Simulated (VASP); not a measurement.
Consider the following.

```xyz
2
Lattice="0.0000 2.2751 2.2751 2.2751 0.0000 2.2751 2.2751 2.2751 0.0000" Properties=species:S:1:pos:R:3 pbc="T T T"
Ga    -0.1500     0.0000     0.0000
N      1.1375     1.1375     1.1375
```

The numbers are results of PBE GGA, VASP's PBE PAW potentials (set 64) (plane waves; VASP), not measurements. Numerical set-up: 600 eV cut-off, 10×10×10 Γ-centred mesh, Gaussian smearing of 0.050 eV, potentials Ga_d N.

### Question
Estimate the energy per atom (σ→0), pressure, largest force, band gap (on the k-mesh) with the smallest direct gap where there is one.

### Answer

```json
{
 "band gap (on the k-mesh)": "1.32 eV",
 "smallest direct gap (on the k-mesh)": "1.32 eV",
 "energy per atom (σ→0)": "-6015 meV/atom",
 "pressure": "17.0 kbar",
 "largest_force": "1.641 eV/Å"
}
```

The compound is GaN in the zinc blende structure, a metastable form; wurtzite is the usual one. This cell was strained or had an atom moved on purpose.
